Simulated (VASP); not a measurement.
# ScHClOF: constrained RPA: how the levels kept from screening move the Coulomb integrals

ScHClOF, molecule in box, 5 atoms in the cell. PBE, constrained RPA for the effective Coulomb interaction; PAW potentials O_GW, Sc_sv_GW, F_GW, Cl_GW, H_GW (PBE set).

Room added around the molecule (Å): 8; Target states: HOMO and LUMO; Empty bands asked for: 402; Cutoff of the response function (eV): 80.

## Input

INCAR.step1:
```
SYSTEM = ScHClOF
ALGO = Normal ; EDIFF = 1E-7
ENCUT = 490 ; GGA = PE
ISMEAR = -1 ; LASPH = .True.
LCHARG = .False. ; LWAVE = .True.
NELM = 150 ; PREC = Accurate
SIGMA = 0.02
```

INCAR.step2, as INCAR.step1 but for:
```
- NELM = 150
+ LOPTICS = .True.
+ NBANDS = 418
+ NELM = 40
+ NELMIN = 12
```

INCAR.step3:
```
SYSTEM = ScHClOF
ALGO = CRPA ; ENCUT = 490
ENCUTGW = 80 ; GGA = PE
ISMEAR = -1 ; LASPH = .True.
LCHARG = .False. ; LOCALIZED_BASIS = BLOCH
LWAVE = .False. ; NBANDS = 420
NTARGET_STATES = 16 17 ; PREC = Accurate
PRECFOCK = Fast ; SIGMA = 0.02
```

INCAR.step4, as INCAR.step3 but for:
```
+ NCRPA_BANDS = 16 17
```

INCAR.step5 to INCAR.step6 change the same tag again: NCRPA_BANDS = 15 16 17 18, 14 15 16 17 18 19.

KPOINTS:
```
k-points
0
Gamma
  1 1 1
```

POSCAR:
```
ScHClOF
1.0
   11.1200000000      0.0000000000      0.0000000000
    0.0000000000     11.9500000000      0.0000000000
    0.0000000000      0.0000000000     10.0700000000
O Sc F Cl H
1 1 1 1 1
Direct
    0.5996582700      0.5988284600      0.5753426000
    0.5298291300      0.4650544000      0.5287487600
    0.5979856100      0.3348619200      0.5892452900
    0.3598291400      0.4586694600      0.3969811300
    0.6401708600      0.6651380800      0.6030188700
```

Commands (each step's output is kept before the next begins):
```
cat potpaw_PBE.64/O_GW/POTCAR potpaw_PBE.64/Sc_sv_GW/POTCAR potpaw_PBE.64/F_GW/POTCAR potpaw_PBE.64/Cl_GW/POTCAR potpaw_PBE.64/H_GW/POTCAR > POTCAR
cp INCAR.step1 INCAR
mpirun -np 4 vasp_std > vasp.out
cp INCAR.step2 INCAR
mpirun -np 4 vasp_std > vasp.out
cp INCAR.step3 INCAR
mpirun -np 4 vasp_std > vasp.out
rm WFULL*.tmp
cp INCAR.step4 INCAR
mpirun -np 4 vasp_std > vasp.out
rm WFULL*.tmp
cp INCAR.step5 INCAR
mpirun -np 4 vasp_std > vasp.out
rm WFULL*.tmp
cp INCAR.step6 INCAR
mpirun -np 4 vasp_std > vasp.out
```

## Result

- Smallest screened Coulomb mean in the table (eV): 6.84
- Largest (eV): 6.86

The same integrals with different levels kept from screening:

| Transitions left out of the screening | Number of target states | Screened Coulomb mean (eV) | Screened exchange between states (eV) | Bare exchange between states (eV) |
|---|---|---|---|---|
| nothing | 2 | 6.84 | 0.01 | 0.02 |
| HOMO and LUMO (bands 16 to 17) | 2 | 6.84 | 0.01 | 0.02 |
| HOMO-1 to LUMO+1 (bands 15 to 18) | 2 | 6.86 | 0.01 | 0.02 |
| HOMO-2 to LUMO+2 (bands 14 to 19) | 2 | 6.86 | 0.01 | 0.02 |

Target levels:

| Band | Energy (eV) | Occupation |
|---|---|---|
| 16 | -7.03 | 1.00 |
| 17 | -2.90 | 0.00 |

Limits: the means run over equal and unlike pairs of target states, whose integrals can move in opposite directions.

VASP 6.6.1 took 369 s on 4 cores (AMD EPYC 7R13 (Zen 3)), a shared host.
